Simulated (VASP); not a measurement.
Consider the following.

```
CELL_PARAMETERS angstrom
      1.57070    -2.72052     0.00000
      1.57070     2.72052     0.00000
      0.00000     0.00000     3.49139
ATOMIC_POSITIONS crystal
  Hf 0.99204 0.99204 0.00000
  B  0.33333 0.66667 0.50000
  B  0.66667 0.33333 0.50000
```

Computed with PBE GGA, VASP's PBE PAW potentials (set 64) (plane waves; VASP 6.6.1). Numerical set-up: 600 eV cut-off, 10×10×8 Γ-centred mesh, first-order Methfessel-Paxton smearing of 0.10 eV, potentials Hf_pv B.

Unless said otherwise, spin-orbit coupling is left out, though it shifts the bands of the heavy elements here.

What does the run give for the energy per atom (σ→0), largest force, band gap (on the k-mesh) with the smallest direct gap where there is one?

| Item | Result |
|---|---|
| band gap (on the k-mesh) | none (metal, semimetal or under 0.01 eV) |
| energy per atom (σ→0) | -8.799 eV/atom |
| largest force | 0.340 eV/Å |

Only differences to runs with the same potentials and settings are physical.

The compound is HfB2 in the AlB2 type structure. This cell was strained or had an atom moved on purpose.
